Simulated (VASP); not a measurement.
# TlSnF (P3m1) in VASP: reference runs

Aim: a first look at TlSnF with PBE, on the cell as given.

Program: VASP 6.6.1. These are calculated values, not measurements. Logs are shortened: lines on timing, memory, paths and dates and some standing lists are left out, and cuts for length are marked.

**1. The structure**

It takes space group P3m1 (No. 156, trigonal). The conventional cell has a = 3.630 Å, b = 3.630 Å, c = 6.144 Å, α = 90.00°, β = 90.00°, γ = 120.00°. Tl (site symmetry 3m) is surrounded by 3 F at 2.52 Å and 3 Sn at 2.60 Å. Around Sn (site symmetry 3m) lie 3 Tl at 2.60 Å. F (site symmetry 3m) is surrounded by 3 Tl at 2.52 Å.

The cell was built by a generator and needn't be a form met in nature.

**2. Single point, PBE**

INCAR reads:

```
PREC = Accurate
ENCUT = 520
EDIFF = 1E-7
ISMEAR = -1
SIGMA = 0.05
LREAL = False
LASPH = True
NELM = 100
ALGO = Normal
ISIF = 2
LWAVE = False
LCHARG = False
GGA = PE
NBANDS = 24
```

KPOINTS reads:

```
regular mesh
0
Gamma
  8 8 5
```

POSCAR reads:

```
TlSnF
1.0
    3.6304507400      0.0000000000      0.0000000000
   -1.8152253700      3.1440625700      0.0000000000
    0.0000000000      0.0000000000      6.1444240300
Tl Sn F
1 1 1
Direct
    0.3333333300      0.6666666700      0.0076460600
    0.0000000000      0.0000000000      0.7577104000
    0.6666666700      0.3333333300      0.2346445500
```

Potentials or basis: VASP PAW PBE potentials, release 64 (Tl_d, Sn_d, F).

Command:

```sh
> cat potpaw_PBE.64/Tl_d/POTCAR potpaw_PBE.64/Sn_d/POTCAR potpaw_PBE.64/F/POTCAR > POTCAR
> mpirun -np 1 vasp_std > vasp.out
```

OUTCAR:

```text
PREC = Accurate
   ENCUT = 520
   EDIFF = 1E-7
   ISMEAR = -1
   LREAL = False
   LASPH = True
   NELM = 100
   ISIF = 2
   GGA = PE

 ion  position               nearest neighbor table
   1  0.333  0.667  0.008-   3 2.52   3 2.52   3 2.52   2 2.60   2 2.60   2 2.60
   2  0.000  0.000  0.758-   1 2.60   1 2.60   1 2.60
   3  0.667  0.333  0.235-   1 2.52   1 2.52   1 2.52

  LATTYP: Found a hexagonal cell.
 ALAT       =     3.6304507400
 C/A-ratio  =     1.6924686410

  Lattice vectors:

 A1 = (   3.6304507400,   0.0000000000,   0.0000000000)
 A2 = (  -1.8152253700,   3.1440625700,   0.0000000000)
 A3 = (   0.0000000000,   0.0000000000,   6.1444240300)

Analysis of symmetry for initial positions (statically):
=====================================================================
 Subroutine PRICEL returns:
 Original cell was already a primitive cell.

 Routine SETGRP: Setting up the symmetry group for a
 hexagonal supercell.

 Subroutine GETGRP returns: Found  6 space group operations
 (whereof  6 operations were pure point group operations)
 out of a pool of 24 trial point group operations.

The static configuration has the point symmetry C_3v.

Analysis of symmetry for dynamics (positions and initial velocities):
=====================================================================
 Subroutine PRICEL returns:
 Original cell was already a primitive cell.

 Routine SETGRP: Setting up the symmetry group for a
 hexagonal supercell.

 Subroutine GETGRP returns: Found  6 space group operations
 (whereof  6 operations were pure point group operations)
 out of a pool of 24 trial point group operations.

The dynamic configuration has the point symmetry C_3v.

 Subroutine INISYM returns: Found  6 space group operations
 (whereof  6 operations are pure point group operations),
 and found     1 'primitive' translations

----------------------------------------------------------------------------------------

                                     Primitive cell

  volume of cell :      70.1347

  direct lattice vectors                    reciprocal lattice vectors
     3.630450740  0.000000000  0.000000000     0.275447891  0.159029914  0.000000000
    -1.815225370  3.144062570  0.000000000     0.000000000  0.318059828  0.000000000
     0.000000000  0.000000000  6.144424030     0.000000000  0.000000000  0.162749184

  length of vectors
     3.630450740  3.630450742  6.144424030     0.318059828  0.318059828  0.162749184

  position of ions in fractional coordinates (direct lattice)
     0.333333330  0.666666670  0.007646060
     0.000000000  0.000000000  0.757710400
     0.666666670  0.333333330  0.234644550

  ion indices of the primitive-cell ions
   primitive index   ion index
                 1           1
                 2           2
                 3           3

----------------------------------------------------------------------------------------

 KPOINTS: regular mesh

Automatic generation of k-mesh.
 Grid dimensions read from file:
 generate k-points for:    8    8    5

 Generating k-lattice:

  Cartesian coordinates                     Fractional coordinates (reciprocal lattice)
     0.034430986  0.019878739  0.000000000     0.125000000  0.000000000  0.000000000
     0.000000000  0.039757478  0.000000000     0.000000000  0.125000000  0.000000000
     0.000000000  0.000000000  0.032549837     0.000000000  0.000000000  0.200000000

  Length of vectors
     0.039757479  0.039757478  0.032549837

  Shift w.r.t. Gamma in fractional coordinates (k-lattice)
     0.000000000  0.000000000  0.000000000

 Subroutine IBZKPT returns following result:
 ===========================================

 Found     40 irreducible k-points:

 Following reciprocal coordinates:
            Coordinates               Weight
  0.000000  0.000000  0.000000      1.000000
  0.125000  0.000000  0.000000      6.000000
  0.250000  0.000000  0.000000      6.000000
  0.375000  0.000000  0.000000      6.000000
  0.500000  0.000000  0.000000      3.000000
  0.125000  0.125000  0.000000      6.000000
[... 16 lines left out ...]
 -0.125000  0.500000  0.200000     12.000000
  0.250000  0.250000  0.200000     12.000000
 [... further k-points ...]
   k-points           NKPTS =     40   k-points in BZ     NKDIM =     40   number of bands    NBANDS=     24
   number of dos      NEDOS =    301   number of ions     NIONS =      3
   total plane-waves  NPLWV =  37632
   dimension x,y,z NGX =    28 NGY =   28 NGZ =   48
   dimension x,y,z NGXF=    56 NGYF=   56 NGZF=   96
   ions per type =               1   1   1
   NGX,Y,Z   is equivalent  to a cutoff of  12.82, 12.82, 12.99 a.u.
   NGXF,Y,Z  is equivalent  to a cutoff of  25.64, 25.64, 25.97 a.u.
 SYSTEM =  unknown system
   PREC   = accura    normal or accurate (medium, high low for compatibility)
   ISTART =      0    job   : 0-new  1-cont  2-samecut
   ICHARG =      2    charge: 1-file 2-atom 10-const
   ISPIN  =      1    spin polarized calculation?
   LNONCOLLINEAR =      F non collinear calculations
   LSORBIT =      F    spin-orbit coupling
   LASPH  =      T    aspherical Exc in radial PAW
   ENCUT  =  520.0 eV  38.22 Ry    6.18 a.u.   6.75  6.75 11.42*2*pi/ulx,y,z
   NELM   =    100;   NELMIN=  2; NELMDL= -5     # of ELM steps
   EDIFF  = 0.1E-06   stopping-criterion for ELM
   LREAL  =      F    real-space projection
   EDIFFG = 0.1E-05   stopping-criterion for IOM
   NSW    =      0    number of steps for IOM
   IBRION =     -1    ionic relax: 0-MD 1-quasi-New 2-CG
   NFREE  =      0    steps in history (QN), initial steepest desc. (CG)
   ISIF   =      2    stress and relaxation
   ISYM   =      2    0-nonsym 1-usesym 2-fastsym
   POTIM  = 0.5000    time-step for ionic-motion
   TEBEG  =    0.0;   TEEND  =   0.0 temperature during run
   PSTRESS=    0.0 pullay stress
   NELECT =      34.0000    total number of electrons
   NUPDOWN=      -1.0000    fix difference up-down
   EMIN   =  10.00;   EMAX   =-10.00  energy-range for DOS
   EFERMI =   0.00;   METHOD = LEGACY
   ISMEAR =    -1;   SIGMA  =   0.05  broadening in eV -4-tet -1-fermi 0-gaus
   EFERMI_NEDOS =   21; number of points for ismear=-14 and -15
   IALGO  =     38    algorithm
   IMIX   =      4    mixing-type and parameters
     AMIX     =   0.40;   BMIX     =  1.00
     AMIX_MAG =   1.60;   BMIX_MAG =  1.00
  volume/ion in A,a.u.               =      23.38       157.76
  Fermi-wavevector in a.u.,A,eV,Ry     =   1.286047  2.430276 22.502905  1.653917
  Thomas-Fermi vector in A             =   2.418145
   LORBIT       =      0    0 simple, 1 ext, 2 COOP (PROOUT), +10 PAW based schemes
   GGA     = PE    functional components
   LHFCALC =     F    Hartree Fock is set to
   AEXX    =    0.0000 exact exchange contribution
   IVDW    =     0    specifies the selected vdW correction
   LEPSILON=     F    determine dielectric tensor
   LRPA    =     F    only Hartree local field effects (RPA)
 non-spin polarized calculation
  energy-cutoff  :      520.00
  volume of cell :       70.13
 maximum number of plane-waves:      1905
 NGX is ok and might be reduce to    28
   NGX = 13   NGY = 13   NGZ = 23

 number of electron      34.0000004 magnetization

 Free energy of the ion-electron system (eV)
  ---------------------------------------------------
  ext. energy  EPLUGINS =         0.00000000
  ---------------------------------------------------
  free energy    TOTEN  =        -7.92624466 eV

  energy without entropy =       -7.91134571  energy(sigma->0) =       -7.91879518

 E-fermi :   5.3472     XC(G=0):  -9.4264

 val. band max:        5.2852822173   @ k =   0.3750   0.1250   0.2000
 cond. band min:       5.3656220867   @ k =  -0.1250   0.5000   0.4000
 fundamental gap:      0.0803398694
 Fermi energy:         5.3471903954

 k-point     1 :       0.0000    0.0000    0.0000
  band No.  band energies     occupation
      1     -17.1607      2.00000
      2     -16.6345      2.00000
      3     -16.6345      2.00000
      4     -16.5275      2.00000
      5     -16.5275      2.00000
      6     -16.5229      2.00000
[... 16 lines left out ...]
     23      14.1470      0.00000
     24      15.8777      0.00000

 k-point     2 :       0.1250    0.0000    0.0000
  band No.  band energies     occupation
      1     -17.1517      2.00000
      2     -16.6348      2.00000
      3     -16.6254      2.00000
      4     -16.5318      2.00000
      5     -16.5244      2.00000
      6     -16.5142      2.00000
[... 16 lines left out ...]
     23      14.4562      0.00000
     24      16.0351      0.00000

 k-point     3 :       0.2500    0.0000    0.0000
  band No.  band energies     occupation
      1     -17.1289      2.00000
      2     -16.6376      2.00000
      3     -16.6066      2.00000
      4     -16.5422      2.00000
      5     -16.5138      2.00000
      6     -16.4926      2.00000
[... 16 lines left out ...]
     23      14.8432      0.00000
     24      16.1486      0.00000

 k-point     4 :       0.3750    0.0000    0.0000
  band No.  band energies     occupation
      1     -17.1051      2.00000
      2     -16.6423      2.00000
      3     -16.5928      2.00000
      4     -16.5535      2.00000
      5     -16.4978      2.00000
      6     -16.4702      2.00000
[... 16 lines left out ...]
     23      13.5517      0.00000
     24      15.8992      0.00000

 k-point     5 :       0.5000    0.0000    0.0000
  band No.  band energies     occupation
      1     -17.0947      2.00000
      2     -16.6448      2.00000
      3     -16.5886      2.00000
      4     -16.5585      2.00000
      5     -16.4896      2.00000
      6     -16.4608      2.00000
[... 451 lines left out ...]
 k-point    22 :       0.3750    0.1250    0.2000
  band No.  band energies     occupation
      1     -17.0952      2.00000
      2     -16.6361      2.00000
      3     -16.5926      2.00000
      4     -16.5513      2.00000
      5     -16.4983      2.00000
      6     -16.4635      2.00000
[... 16 lines left out ...]
     23      13.0570      0.00000
     24      16.4372      0.00000

 k-point    23 :      -0.1250    0.5000    0.2000
  band No.  band energies     occupation
      1     -17.0955      2.00000
      2     -16.6358      2.00000
      3     -16.5926      2.00000
      4     -16.5511      2.00000
      5     -16.4983      2.00000
      6     -16.4635      2.00000
[... 16 lines left out ...]
     23      13.1872      0.00000
     24      16.4380      0.00000

 k-point    24 :       0.2500    0.2500    0.2000
  band No.  band energies     occupation
      1     -17.0957      2.00000
      2     -16.6248      2.00000
      3     -16.5988      2.00000
      4     -16.5392      2.00000
      5     -16.5134      2.00000
      6     -16.4653      2.00000
[... 16 lines left out ...]
     23      14.8268      0.00000
     24      15.4374      0.00000

 [... further k-points ...]

------------------------ aborting loop because EDIFF is reached ----------------------------------------

  FORCE on cell =-STRESS in cart. coord.  units (eV):
  Direction    XX          YY          ZZ          XY          YZ          ZX
  --------------------------------------------------------------------------------------
  -------------------------------------------------------------------------------------
  Total        7.5242566      7.5242566      8.2835046      0.0000000     -0.0000000      0.0000000
  in kB      171.8863040    171.8863042    189.2307861      0.0000000     -0.0000000      0.0000000
  external PRESSURE =     177.6677981 kB  Pullay stress =       0.0000000 kB

 VOLUME and BASIS-vectors are now :
 -----------------------------------------------------------------------------
  energy-cutoff  :      520.00
  volume of cell :       70.13
      direct lattice vectors                 reciprocal lattice vectors
     3.630450740  0.000000000  0.000000000     0.275447891  0.159029914  0.000000000
    -1.815225370  3.144062570  0.000000000     0.000000000  0.318059828  0.000000000
     0.000000000  0.000000000  6.144424030     0.000000000  0.000000000  0.162749184

 POSITION                                       TOTAL-FORCE (eV/Angst)
 -----------------------------------------------------------------------------------
     -0.00000      2.09604      0.04698         0.000000      0.000000      5.248729
      0.00000      0.00000      4.65569         0.000000      0.000000     -5.454774
      1.81523      1.04802      1.44176        -0.000000     -0.000000      0.206045
 -----------------------------------------------------------------------------------
    total drift:                               -0.000025      0.000014     -0.000672

  FREE ENERGIE OF THE ION-ELECTRON SYSTEM (eV)
  ---------------------------------------------------
  free  energy   TOTEN  =        -7.9262446571 eV

  energy  without entropy=       -7.9113457098  energy(sigma->0) =       -7.91879518
```

It took 59 s on 1 thread of Intel Xeon Platinum 8488C (Sapphire Rapids), shared host; peak memory 0.23 GiB.

What came out:

| Property | Result |
| --- | --- |
| Free energy | -7.9262 eV |
| Pressure | 17.8 GPa |
| Largest force | 5.455 eV/Å |
| Band gap on the k mesh | none (metal or under the smearing width) |

Forces in eV/Å, atoms in the order of the input:
```
Tl   0.000  0.000  5.249
Sn   0.000  0.000 -5.455
F    0.000  0.000  0.206
```

Caveat: so large a pressure means that the cell lies far from this level's equilibrium, or that cutoff or potentials fall short; forces of over 1 eV/Å show positions far from the minimum, so gaps and moduli don't describe the material at rest.
